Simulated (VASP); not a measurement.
# Lattice of NiO across functionals and dispersion corrections, part 2 of 6

Aim: relax NiO at several levels and hold each cell against experiment. The start is a cell from a database of measured crystal structures.

VASP 6.6.1, plane waves and PAW; the level of theory is named at each step.

So far. Step 2 (Magnetic order: ferromagnetic): The run ends ferromagnetic with a largest moment of 1.70 μB, and the mesh shows a gap of 0.72 eV.

### 3. Magnetic order: antiferromagnetic, q = (0, 0, 1/2)

This step: LDA, DFT+U (Ni d 4 eV), spin-polarised from an antiferromagnetic start; plane waves and PAW (Ni, O) (VASP 6.6.1).

System of this step: NiO. It takes space group Fm-3m (No. 225, cubic). The conventional cell has a = 4.172 Å, b = 4.172 Å, c = 4.172 Å, α = 90.00°, β = 90.00°, γ = 90.00°. Ni has 6 O at 2.09 Å nearest. Nearest to O lie 6 Ni at 2.09 Å. Farther neighbours and most contacts between anions are not listed.

Next, a pattern with opposite moments, which needs a doubled cell; q is given in the reciprocal vectors of the primitive cell.

The input, INCAR:

```
SYSTEM = NiO
PREC = Accurate
ENCUT = 520
EDIFF = 1E-06
NELM = 100
ISMEAR = -1
SIGMA = 0.05
LREAL = .FALSE.
ALGO = Normal
GGA = CA
NBANDS = 24
ISPIN = 2
MAGMOM = 1 -1 0 0
LDAU = .TRUE.
LDAUTYPE = 2
LDAUL = 2 -1
LDAUU = 4 0
LDAUJ = 0 0
LDAUPRINT = 1
LASPH = .TRUE.
LMAXMIX = 4
LORBIT = 11
LWAVE = .FALSE.
LCHARG = .FALSE.
KPAR = 4
ISIF = 2
```

The input, POSCAR:

```
NiO
1.0
    0.0000000000      2.0859016414      2.0859016414
    2.0859016414      0.0000000000      2.0859016414
    4.1718032828      4.1718032828      0.0000000000
Ni O
2 2
Direct
    0.0000000000      0.0000000000      0.0000000000
    0.0000000000      0.0000000000      0.5000000000
    0.5000000000      0.5000000000      0.2500000000
    0.5000000000      0.5000000000      0.7500000000
```

The input, KPOINTS:

```
Automatic mesh
0
Gamma
9 9 9
0 0 0
```

The projector-augmented-wave data sets are Ni and O (PBE family, release 64).

Launch:

```bash
$ mpirun -np 4 vasp_std
```

The log of the run:

```text
[banner, memory and clock lines left out]
running    4 mpi-ranks, on    1 nodes
 distrk:  each k-point on    1 cores,    4 groups
 distr:  one band on    1 cores,    1 groups

 POSCAR found type information on POSCAR NiO
 POSCAR found :  2 types and       4 ions
 [... a notice as in an earlier step ...]

 LDA part: xc-table for (Slater(with rela. corr.)+CA(PZ))
 , standard interpolation
 POSCAR, INCAR and KPOINTS ok, starting setup
 FFT: planning ... GRIDC
 FFT: planning ... GRID_SOFT
 FFT: planning ... GRID
 WAVECAR not read
 entering main loop
       N       E                     dE             d eps       ncg     rms          rms(c)
DAV:   1     0.242764596170E+03    0.24276E+03   -0.15252E+04  8392   0.177E+03
DAV:   2    -0.211757645828E+01   -0.24488E+03   -0.22280E+03  8776   0.359E+02
DAV:   3    -0.249995805568E+02   -0.22882E+02   -0.21988E+02  9432   0.127E+02
DAV:   4    -0.253930335124E+02   -0.39345E+00   -0.39291E+00  9120   0.170E+01
DAV:   5    -0.254024920882E+02   -0.94586E-02   -0.94583E-02  9776   0.254E+00    0.212E+01
DAV:   6    -0.242240331363E+02    0.11785E+01   -0.19501E+01 11304   0.969E+01    0.209E+01
DAV:   7    -0.242218810215E+02    0.21521E-02   -0.38594E+00  9936   0.501E+01    0.101E+01
DAV:   8    -0.244325424558E+02   -0.21066E+00   -0.84461E-01 10888   0.873E+00    0.717E+00
DAV:   9    -0.244336874263E+02   -0.11450E-02   -0.63842E-02 11728   0.110E+01    0.118E+00
DAV:  10    -0.244515641888E+02   -0.17877E-01   -0.49179E-02 11128   0.281E+00    0.625E-01
DAV:  11    -0.244530374447E+02   -0.14733E-02   -0.51182E-03 10288   0.288E+00    0.129E-01
DAV:  12    -0.244533387312E+02   -0.30129E-03   -0.20917E-03  8616   0.499E-01    0.833E-02
DAV:  13    -0.244533678978E+02   -0.29167E-04   -0.19770E-04 10528   0.163E-01    0.272E-02
DAV:  14    -0.244533748488E+02   -0.69510E-05   -0.22004E-05 11504   0.764E-02    0.119E-02
DAV:  15    -0.244533751309E+02   -0.28213E-06   -0.65640E-06  8112   0.376E-02
   1 F= -.24453375E+02 E0= -.24453375E+02  d E =-.765765E-10  mag=     0.0000
```

It took 54 s on 4 MPI ranks of AMD EPYC 7R43, shared host; peak memory 0.84 GiB; 3.1 min of CPU time.

OUTCAR, selected parts (step 3):

```text
  LATTYP: Found a trigonal (rhomboedric) cell.
 ALAT       =     5.1093946751
 COS(alpha) =     0.8333333333

 Subroutine GETGRP returns: Found 12 space group operations
 (whereof 12 operations were pure point group operations)

The static configuration has the point symmetry D_3d.

 Found     85 irreducible k-points:

   k-points           NKPTS =     85   k-points in BZ     NKDIM =     85   number of bands    NBANDS=     24

   dimension x,y,z NGX =    24 NGY =   24 NGZ =   48
   dimension x,y,z NGXF=    48 NGYF=   48 NGZF=   96

   ENCUT  =  520.0 eV  38.22 Ry    6.18 a.u.   5.48  5.48 10.97*2*pi/ulx,y,z

   NELECT =      32.0000    total number of electrons

atom =   1  type =  1  l = 2

 onsite density matrix

spin component  1

  0.9764 -0.0000 -0.0001 -0.0000  0.0000
 -0.0000  0.9764 -0.0000  0.0000  0.0001
 -0.0001 -0.0000  1.0131 -0.0000  0.0000
 -0.0000  0.0000 -0.0000  0.9764 -0.0001
  0.0000  0.0001  0.0000 -0.0001  1.0131

spin component  2

  0.9733 -0.0000  0.0010 -0.0000  0.0000
 -0.0000  0.9733  0.0005  0.0000 -0.0009
  0.0010  0.0005  0.2271  0.0005 -0.0000
 -0.0000  0.0000  0.0005  0.9733  0.0009
  0.0000 -0.0009 -0.0000  0.0009  0.2271

 occupancies and eigenvectors

  o =  0.2271  v =  0.0000  0.0000  0.0000  0.0000  0.0000  0.0000 -0.0012 -0.0313  0.0012 -0.9995      0.0000  0.0000  0.0000  0.0000  0.0000  0.0000  0.0000  0.0000  0.0000  0.0000
  o =  0.2271  v =  0.0000  0.0000  0.0000  0.0000  0.0000 -0.0014 -0.0007  0.9995 -0.0007 -0.0313      0.0000  0.0000  0.0000  0.0000  0.0000  0.0000  0.0000  0.0000  0.0000  0.0000
  o =  0.9733  v =  0.0000  0.0000  0.0000  0.0000  0.0000 -0.4470 -0.8152 -0.0009  0.3683  0.0014      0.0000  0.0000  0.0000  0.0000  0.0000  0.0000  0.0000  0.0000  0.0000  0.0000
  o =  0.9733  v =  0.0000  0.0000  0.0000  0.0000  0.0000  0.6833 -0.0454  0.0014  0.7287  0.0009      0.0000  0.0000  0.0000  0.0000  0.0000  0.0000  0.0000  0.0000  0.0000  0.0000
  o =  0.9734  v =  0.0000  0.0000  0.0000  0.0000  0.0000 -0.5774  0.5774 -0.0000  0.5774  0.0000      0.0000  0.0000  0.0000  0.0000  0.0000  0.0000  0.0000  0.0000  0.0000  0.0000
  o =  0.9764  v =  0.7991  0.5449  0.0023  0.2542 -0.0005  0.0000  0.0000  0.0000  0.0000  0.0000      0.0000  0.0000  0.0000  0.0000  0.0000  0.0000  0.0000  0.0000  0.0000  0.0000
  o =  0.9764  v = -0.1678  0.6081 -0.0005 -0.7759 -0.0023  0.0000  0.0000  0.0000  0.0000  0.0000      0.0000  0.0000  0.0000  0.0000  0.0000  0.0000  0.0000  0.0000  0.0000  0.0000
  o =  0.9764  v =  0.5774 -0.5774 -0.0000 -0.5774 -0.0000  0.0000  0.0000  0.0000  0.0000  0.0000      0.0000  0.0000  0.0000  0.0000  0.0000  0.0000  0.0000  0.0000  0.0000  0.0000
  o =  1.0131  v =  0.0000  0.0017  0.0000 -0.0017  1.0000  0.0000  0.0000  0.0000  0.0000  0.0000      0.0000  0.0000  0.0000  0.0000  0.0000  0.0000  0.0000  0.0000  0.0000  0.0000
  o =  1.0131  v = -0.0019 -0.0010  1.0000 -0.0010 -0.0000  0.0000  0.0000  0.0000  0.0000  0.0000      0.0000  0.0000  0.0000  0.0000  0.0000  0.0000  0.0000  0.0000  0.0000  0.0000

atom =   2  type =  1  l = 2

 onsite density matrix

spin component  1

  0.9733 -0.0000  0.0010 -0.0000  0.0000
 -0.0000  0.9733  0.0005  0.0000 -0.0009
  0.0010  0.0005  0.2271  0.0005  0.0000
 -0.0000  0.0000  0.0005  0.9733  0.0009
  0.0000 -0.0009  0.0000  0.0009  0.2271

spin component  2

  0.9764 -0.0000 -0.0001 -0.0000 -0.0000
 -0.0000  0.9764 -0.0000  0.0000  0.0001
 -0.0001 -0.0000  1.0131 -0.0000  0.0000
 -0.0000  0.0000 -0.0000  0.9764 -0.0001
 -0.0000  0.0001  0.0000 -0.0001  1.0131

 occupancies and eigenvectors

  o =  0.2271  v = -0.0000 -0.0012  0.0143  0.0012 -0.9999  0.0000  0.0000  0.0000  0.0000  0.0000      0.0000  0.0000  0.0000  0.0000  0.0000  0.0000  0.0000  0.0000  0.0000  0.0000
  o =  0.2271  v = -0.0014 -0.0007  0.9999 -0.0007  0.0143  0.0000  0.0000  0.0000  0.0000  0.0000      0.0000  0.0000  0.0000  0.0000  0.0000  0.0000  0.0000  0.0000  0.0000  0.0000
  o =  0.9733  v =  0.1565 -0.6157  0.0003  0.7723  0.0017  0.0000  0.0000  0.0000  0.0000  0.0000      0.0000  0.0000  0.0000  0.0000  0.0000  0.0000  0.0000  0.0000  0.0000  0.0000
  o =  0.9733  v =  0.8014  0.5362  0.0017  0.2651 -0.0003  0.0000  0.0000  0.0000  0.0000  0.0000      0.0000  0.0000  0.0000  0.0000  0.0000  0.0000  0.0000  0.0000  0.0000  0.0000
  o =  0.9734  v = -0.5774  0.5774 -0.0000  0.5774 -0.0000  0.0000  0.0000  0.0000  0.0000  0.0000      0.0000  0.0000  0.0000  0.0000  0.0000  0.0000  0.0000  0.0000  0.0000  0.0000
  o =  0.9764  v =  0.0000  0.0000  0.0000  0.0000  0.0000  0.8124  0.3356  0.0024  0.4768  0.0002      0.0000  0.0000  0.0000  0.0000  0.0000  0.0000  0.0000  0.0000  0.0000  0.0000
  o =  0.9764  v =  0.0000  0.0000  0.0000  0.0000  0.0000  0.0815  0.7443  0.0002 -0.6628 -0.0024      0.0000  0.0000  0.0000  0.0000  0.0000  0.0000  0.0000  0.0000  0.0000  0.0000
  o =  0.9764  v =  0.0000  0.0000  0.0000  0.0000  0.0000  0.5774 -0.5774 -0.0000 -0.5774  0.0000      0.0000  0.0000  0.0000  0.0000  0.0000  0.0000  0.0000  0.0000  0.0000  0.0000
  o =  1.0131  v =  0.0000  0.0000  0.0000  0.0000  0.0000  0.0000  0.0017 -0.0000 -0.0017  1.0000      0.0000  0.0000  0.0000  0.0000  0.0000  0.0000  0.0000  0.0000  0.0000  0.0000
  o =  1.0131  v =  0.0000  0.0000  0.0000  0.0000  0.0000 -0.0019 -0.0010  1.0000 -0.0010  0.0000      0.0000  0.0000  0.0000  0.0000  0.0000  0.0000  0.0000  0.0000  0.0000  0.0000

 E-fermi :   7.1641

 spin component 1
 k-point     1 :       0.0000    0.0000    0.0000
  band No.  band energies     occupation
    ...
     12       4.8632      1.00000
     13       4.8700      1.00000
     14       5.0704      1.00000
     15       5.2652      1.00000
     16       5.2653      1.00000
     17       9.2523      0.00000
     18       9.2524      0.00000
     19       9.3056      0.00000
     20      13.1452      0.00000
     21      17.6248      0.00000
    ...

 k-point     2 :       0.1111    0.0000    0.0000
  band No.  band energies     occupation
    ...
     12       4.5573      1.00000
     13       4.7867      1.00000
     14       5.0365      1.00000
     15       5.6427      1.00000
     16       5.7466      1.00000
     17       9.0331      0.00000
     18       9.1065      0.00000
     19      10.1367      0.00000
     20      13.8674      0.00000
     21      17.4583      0.00000
    ...

 k-point     3 :       0.2222    0.0000    0.0000
  band No.  band energies     occupation
    ...
     12       4.4803      1.00000
     13       4.7050      1.00000
     14       4.9902      1.00000
     15       5.8602      1.00000
     16       6.0636      1.00000
     17       8.9326      0.00000
     18       8.9400      0.00000
     19      11.6433      0.00000
     20      15.0185      0.00000
     21      17.1757      0.00000
    ...

 k-point     4 :       0.3333    0.0000    0.0000
  band No.  band energies     occupation
    ...
     12       4.5487      1.00000
     13       4.6099      1.00000
     14       5.0414      1.00000
     15       5.7626      1.00000
     16       5.8285      1.00000
     17       9.0969      0.00000
     18       9.2008      0.00000
     19      12.7845      0.00000
     20      14.6414      0.00000
     21      17.8299      0.00000
    ...

  Total       -3.7775625     -3.7775625     -3.7775625     -0.0341229      0.0341229      0.0341229
  in kB     -166.7173397   -166.7173397   -166.7173397     -1.5059650      1.5059650      1.5059650
  external PRESSURE =    -166.7173397 kB  Pullay stress =       0.0000000 kB

  energy-cutoff  :      520.00
  volume of cell :       36.30
      direct lattice vectors                 reciprocal lattice vectors
     0.000000000  2.085901641  2.085901641    -0.239704495  0.239704495  0.239704495
     2.085901641  0.000000000  2.085901641     0.239704495 -0.239704495  0.239704495
     4.171803283  4.171803283  0.000000000     0.119852248  0.119852248 -0.119852248

 POSITION                                       TOTAL-FORCE (eV/Angst)
 -----------------------------------------------------------------------------------
      0.00000      0.00000      0.00000        -0.000000     -0.000000      0.000000
      2.08590      2.08590      0.00000        -0.000000     -0.000000     -0.000000
      2.08590      2.08590      2.08590         0.000000      0.000000     -0.000000
      4.17180      4.17180      2.08590         0.000000     -0.000000      0.000000
 -----------------------------------------------------------------------------------
    total drift:                                0.000000     -0.000000     -0.000000

  FREE ENERGIE OF THE ION-ELECTRON SYSTEM (eV)
  ---------------------------------------------------
  free  energy   TOTEN  =       -24.4533751309 eV

  energy  without entropy=      -24.4533751309  energy(sigma->0) =      -24.45337513

 total charge
# of ion       s       p       d       tot
------------------------------------------
    1        0.344   0.423   8.301   9.068
    2        0.344   0.423   8.301   9.068
    3        1.540   3.413   0.000   4.953
    4        1.540   3.413   0.000   4.953
--------------------------------------------------
tot          3.766   7.672  16.602  28.041

 magnetization (x)
# of ion       s       p       d       tot
------------------------------------------
    1       -0.007  -0.010   1.581   1.564
    2        0.007   0.010  -1.581  -1.564
    3        0.000   0.000   0.000   0.000
    4        0.000   0.000   0.000   0.000
--------------------------------------------------
tot          0.000   0.000   0.000   0.000

[... 6 further parts left out ...]
```

At this level the cell is under a tension of 16.7 GPa, so at these settings it is away from equilibrium.

This step gave:

- electrons: 32
- bands: 24
- irreducible k-points: 85
- symmetry operations: 12
- free energy (TOTEN): -24.45 eV
- Fermi energy: 7.164 eV
- pressure: -16.67 GPa
- valence top at k: 0, 0, 0.4444
- conduction bottom at k: 0.2222, 0.2222, 0
- least direct gap at k: -0.1111, 0, 0.3333
- gap on the k-mesh: 2.219 eV
- least direct gap on the k-mesh: 2.674 eV

Spin moment in the PAW sphere by atom:

```
atom  spin moment in the PAW sphere (μB)
 Ni1                                1.56
 Ni2                               -1.56
  O3                                0.00
  O4                                0.00
```

The energy lies -84.8 meV an atom from the first pattern. The run ends antiferromagnetic with a largest moment of 1.56 μB, and the mesh shows a gap of 2.22 eV.

[end of part 2 of 6]

[Lines on the potential files, build, host, timing and source positions are cut from VASP's logs without a mark.]

[Logs are printed without paths, hosts, clocks, repeated set-up lines and the standing remarks that a program may print on its own settings, such as how far it seeks lower states.]

[Hosts, paths, dates, database ids (printed as entryN), source tags and the programs' standing remarks are cut or masked in the printed files.]

[A measured line is paired with the nearest computed mode of its activity, which favours agreement.]

[In band tables of VASP the shares of atoms and orbitals are scaled to a sum of 1 inside the atoms' spheres.]
